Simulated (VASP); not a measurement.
# Cu2AgGeSe4 (I-42m) in VASP: further runs, part 2 of 2

VASP 6.6.1.

**3. Single point, r2SCAN**

POSCAR

```
Cu2AgGeSe4
1.0
    0.0000000000      5.6808900000      0.0000000000
    5.6808900000      0.0000000000      0.0000000000
    2.8404450000      2.8404450000     -5.4619340000
Ge Cu Se Ag
1 2 4 1
Direct
    0.5000000000      0.5000000000      0.0000000000
    0.2500000000      0.7500000000      0.5000000000
    0.7500000000      0.2500000000      0.5000000000
    0.4042000000      0.4042000000      0.7326000000
    0.5958000000      0.1368000000      0.2674000000
    0.8632000000      0.8632000000      0.7326000000
    0.1368000000      0.5958000000      0.2674000000
    0.0000000000      0.0000000000      0.0000000000
```

INCAR.step1

```
ALGO = Normal ; EDIFF = 1E-4
ENCUT = 520 ; GGA = PE
ISMEAR = 1 ; LASPH = True
LCHARG = False ; LREAL = False
LWAVE = True ; NBANDS = 46
NELM = 80 ; PREC = Accurate
SIGMA = 0.0167
```

INCAR.step2

```
ALGO = Normal ; EDIFF = 1E-7
ENCUT = 520 ; ISIF = 2
ISMEAR = 1 ; ISTART = 1
LASPH = True ; LCHARG = False
LMIXTAU = True ; LREAL = False
LWAVE = False ; METAGGA = R2SCAN
NBANDS = 46 ; NELM = 80
PREC = Accurate ; SIGMA = 0.0167
```

KPOINTS

```
k-points
0
Gamma
  4 4 4
```

Potentials or basis: VASP PAW PBE potentials, release 64 (Ge_d, Cu, Se, Ag).

Command:

```sh
$ cat potpaw_PBE.64/Ge_d/POTCAR potpaw_PBE.64/Cu/POTCAR potpaw_PBE.64/Se/POTCAR potpaw_PBE.64/Ag/POTCAR > POTCAR
$ cp INCAR.step1 INCAR
$ mpirun -np 1 vasp_std > vasp.out
$ cp INCAR.step2 INCAR
$ mpirun -np 1 vasp_std > vasp.out
```

OUTCAR:

```text
EDIFF = 1E-7
   ENCUT = 520
   ISIF = 2
   ISMEAR = 1
   ISTART = 1
   LASPH = True
   LREAL = False
   METAGGA = R2SCAN
   NELM = 80
   PREC = Accurate

 ion  position               nearest neighbor table
   1  0.500  0.500  0.000-   6 2.35   5 2.35   4 2.35   7 2.35
   2  0.250  0.750  0.500-   4 2.38   7 2.38   6 2.38   5 2.38
   3  0.750  0.250  0.500-   4 2.38   5 2.38   6 2.38   7 2.38
   4  0.404  0.404  0.733-   1 2.35   2 2.38   3 2.38   8 2.62
   5  0.596  0.137  0.267-   1 2.35   3 2.38   2 2.38   8 2.62
   6  0.863  0.863  0.733-   1 2.35   2 2.38   3 2.38   8 2.62
   7  0.137  0.596  0.267-   1 2.35   2 2.38   3 2.38   8 2.62
   8  0.000  0.000  0.000-   4 2.62   5 2.62   6 2.62   7 2.62

  LATTYP: Found a body centered tetragonal cell.
 ALAT       =     5.6808900000
 C/A-ratio  =     1.9229148954

  Lattice vectors:

 A1 = (  -2.8404450000,   2.8404450000,   5.4619340000)
 A2 = (   2.8404450000,  -2.8404450000,   5.4619340000)
 A3 = (   2.8404450000,   2.8404450000,  -5.4619340000)

Analysis of symmetry for initial positions (statically):
=====================================================================
 Subroutine PRICEL returns:
 Original cell was already a primitive cell.

 Routine SETGRP: Setting up the symmetry group for a
 body centered tetragonal supercell.

 Subroutine GETGRP returns: Found  8 space group operations
 (whereof  8 operations were pure point group operations)
 out of a pool of 16 trial point group operations.

The static configuration has the point symmetry D_2d.

Analysis of symmetry for dynamics (positions and initial velocities):
=====================================================================
 Subroutine PRICEL returns:
 Original cell was already a primitive cell.

 Routine SETGRP: Setting up the symmetry group for a
 body centered tetragonal supercell.

 Subroutine GETGRP returns: Found  8 space group operations
 (whereof  8 operations were pure point group operations)
 out of a pool of 16 trial point group operations.

The dynamic configuration has the point symmetry D_2d.

 Subroutine INISYM returns: Found  8 space group operations
 (whereof  8 operations are pure point group operations),
 and found     1 'primitive' translations

----------------------------------------------------------------------------------------

                                     Primitive cell

  volume of cell :     176.2703

  direct lattice vectors                    reciprocal lattice vectors
     0.000000000  5.680890000  0.000000000     0.000000000  0.176028756  0.091542666
     5.680890000  0.000000000  0.000000000     0.176028756  0.000000000  0.091542666
     2.840445000  2.840445000 -5.461934000     0.000000000  0.000000000 -0.183085332

  length of vectors
     5.680890000  5.680890000  6.780042671     0.198409129  0.198409129  0.183085332

  position of ions in fractional coordinates (direct lattice)
     0.500000000  0.500000000  0.000000000
     0.250000000  0.750000000  0.500000000
     0.750000000  0.250000000  0.500000000
     0.404200000  0.404200000  0.732600000
[... 49 lines left out ...]
 -0.250000  0.250000  0.000000      4.000000
  0.500000  0.500000  0.000000      2.000000
  0.000000  0.000000  0.250000      2.000000
  0.500000  0.000000  0.250000      4.000000
 -0.250000  0.000000  0.250000      8.000000
  0.500000  0.500000  0.250000      2.000000
 -0.250000 -0.250000  0.250000      4.000000
  0.000000  0.000000  0.500000      1.000000
   k-points           NKPTS =     13   k-points in BZ     NKDIM =     13   number of bands    NBANDS=     46
   number of dos      NEDOS =    301   number of ions     NIONS =      8
   total plane-waves  NPLWV =  88200
   dimension x,y,z NGX =    42 NGY =   42 NGZ =   50
   dimension x,y,z NGXF=    84 NGYF=   84 NGZF=  100
   ions per type =               1   2   4   1
   NGX,Y,Z   is equivalent  to a cutoff of  12.29, 12.29, 12.26 a.u.
   NGXF,Y,Z  is equivalent  to a cutoff of  24.58, 24.58, 24.52 a.u.
 SYSTEM =  unknown system
   PREC   = accura    normal or accurate (medium, high low for compatibility)
   ISTART =      1    job   : 0-new  1-cont  2-samecut
   ICHARG =      0    charge: 1-file 2-atom 10-const
   ISPIN  =      1    spin polarized calculation?
   LNONCOLLINEAR =      F non collinear calculations
   LSORBIT =      F    spin-orbit coupling
   LASPH  =      T    aspherical Exc in radial PAW
   ENCUT  =  520.0 eV  38.22 Ry    6.18 a.u.  10.56 10.56 12.61*2*pi/ulx,y,z
   NELM   =     80;   NELMIN=  2; NELMDL=  0     # of ELM steps
   EDIFF  = 0.1E-06   stopping-criterion for ELM
   LREAL  =      F    real-space projection
   EDIFFG = 0.1E-05   stopping-criterion for IOM
   NSW    =      0    number of steps for IOM
   IBRION =     -1    ionic relax: 0-MD 1-quasi-New 2-CG
   NFREE  =      0    steps in history (QN), initial steepest desc. (CG)
   ISIF   =      2    stress and relaxation
   ISYM   =      2    0-nonsym 1-usesym 2-fastsym
   POTIM  = 0.5000    time-step for ionic-motion
   TEBEG  =    0.0;   TEEND  =   0.0 temperature during run
   PSTRESS=    0.0 pullay stress
   NELECT =      71.0000    total number of electrons
   NUPDOWN=      -1.0000    fix difference up-down
   EMIN   =  10.00;   EMAX   =-10.00  energy-range for DOS
   EFERMI =   0.00;   METHOD = LEGACY
   ISMEAR =     1;   SIGMA  =   0.02  broadening in eV -4-tet -1-fermi 0-gaus
   EFERMI_NEDOS =   21; number of points for ismear=-14 and -15
   IALGO  =     38    algorithm
   IMIX   =      4    mixing-type and parameters
     AMIX     =   0.40;   BMIX     =  1.00
     AMIX_MAG =   1.60;   BMIX_MAG =  1.00
  volume/ion in A,a.u.               =      22.03       148.69
  Fermi-wavevector in a.u.,A,eV,Ry     =   1.209023  2.284722 19.888132  1.461736
  Thomas-Fermi vector in A             =   2.344613
   LORBIT       =      0    0 simple, 1 ext, 2 COOP (PROOUT), +10 PAW based schemes
   METAGGA = R2SCAN    functional components
   LHFCALC =     F    Hartree Fock is set to
   AEXX    =    0.0000 exact exchange contribution
   IVDW    =     0    specifies the selected vdW correction
   LEPSILON=     F    determine dielectric tensor
   LRPA    =     F    only Hartree local field effects (RPA)
 non-spin polarized calculation
 Methfessel and Paxton  Order N= 1 SIGMA  =   0.02
  energy-cutoff  :      520.00
  volume of cell :      176.27
 maximum number of plane-waves:      4813
   NGX = 21   NGY = 21   NGZ = 25

 number of electron      70.9999993 magnetization

 Free energy of the ion-electron system (eV)
  ---------------------------------------------------
  ext. energy  EPLUGINS =         0.00000000
  ---------------------------------------------------
  free energy    TOTEN  =      -116.27183136 eV

  energy without entropy =     -116.27091924  energy(sigma->0) =     -116.27152732

 E-fermi :   3.5888     XC(G=0): -10.2880

 val. band max:        3.5837100871   @ k =   0.2500   0.2500   0.0000
 cond. band min:       3.5910817170   @ k =   0.2500   0.2500   0.0000
 fundamental gap:      0.0073716299
 Fermi energy:         3.5888312617

 k-point     1 :       0.0000    0.0000    0.0000
  band No.  band energies     occupation
      1     -22.3330      2.00000
      2     -22.3329      2.00000
      3     -22.3310      2.00000
      4     -22.2924      2.00000
      5     -22.2822      2.00000
      6     -11.4505      2.00000
[... 626 lines left out ...]
     45      10.8641      0.00000
     46      10.8641      0.00000

------------------------ aborting loop because EDIFF is reached ----------------------------------------

  FORCE on cell =-STRESS in cart. coord.  units (eV):
  Direction    XX          YY          ZZ          XY          YZ          ZX
  --------------------------------------------------------------------------------------
  -------------------------------------------------------------------------------------
  Total        2.3685918      2.3685918      1.1833208      0.0000000     -0.0000000      0.0000000
  in kB       21.5288882     21.5288882     10.7555807      0.0000000     -0.0000000      0.0000000
  external PRESSURE =      17.9377857 kB  Pullay stress =       0.0000000 kB

 VOLUME and BASIS-vectors are now :
 -----------------------------------------------------------------------------
  energy-cutoff  :      520.00
  volume of cell :      176.27
      direct lattice vectors                 reciprocal lattice vectors
     0.000000000  5.680890000  0.000000000     0.000000000  0.176028756  0.091542666
     5.680890000  0.000000000  0.000000000     0.176028756  0.000000000  0.091542666
     2.840445000  2.840445000 -5.461934000     0.000000000  0.000000000 -0.183085332

 POSITION                                       TOTAL-FORCE (eV/Angst)
 -----------------------------------------------------------------------------------
      2.84044      2.84044      0.00000         0.000000      0.000000      0.000000
      5.68089      2.84044     -2.73097        -0.000000      0.000000      0.000000
      2.84044      5.68089     -2.73097         0.000000      0.000000      0.000000
      4.37713      4.37713     -4.00141        -0.328642     -0.328642      0.083241
      1.53668      4.14421     -1.46052        -0.328642      0.328642     -0.083241
      6.98465      6.98465     -4.00141         0.328642      0.328642      0.083241
      4.14421      1.53668     -1.46052         0.328642     -0.328642     -0.083241
      0.00000      0.00000      0.00000         0.000000      0.000000      0.000000
 -----------------------------------------------------------------------------------
    total drift:                                0.000155      0.000155      0.000059

  FREE ENERGIE OF THE ION-ELECTRON SYSTEM (eV)
  ---------------------------------------------------
  free  energy   TOTEN  =      -116.2718313590 eV

  energy  without entropy=     -116.2709192367  energy(sigma->0) =     -116.27152732
```

Run time: 5.2 min. Hardware: 1 thread of Intel Xeon Platinum 8488C (Sapphire Rapids), shared host; peak memory 0.39 GiB.

What came out:

- Free energy: -116.2718 eV
- Pressure: 1.8 GPa
- Largest force: 0.472 eV/Å
- Band gap on the k mesh: none (metal or under the smearing width)

Forces in eV/Å, atoms in the order of the input:
```
Ge   0.000  0.000  0.000
Cu   0.000  0.000  0.000
Cu   0.000  0.000  0.000
Se  -0.329 -0.329  0.083
Se  -0.329  0.329 -0.083
Se   0.329  0.329  0.083
Se   0.329 -0.329 -0.083
Ag   0.000  0.000  0.000
```

Stress tensor (GPa, compression positive):
```
2.15 0.00 0.00
0.00 2.15 0.00
0.00 0.00 1.08
```

Caveat: the PAW data sets were made with another functional, which shifts forces and pressure a little; the run has no spin polarisation. With open d or f shells a metallic result of r2SCAN can be an artefact of self-interaction; +U or a hybrid may open a gap.
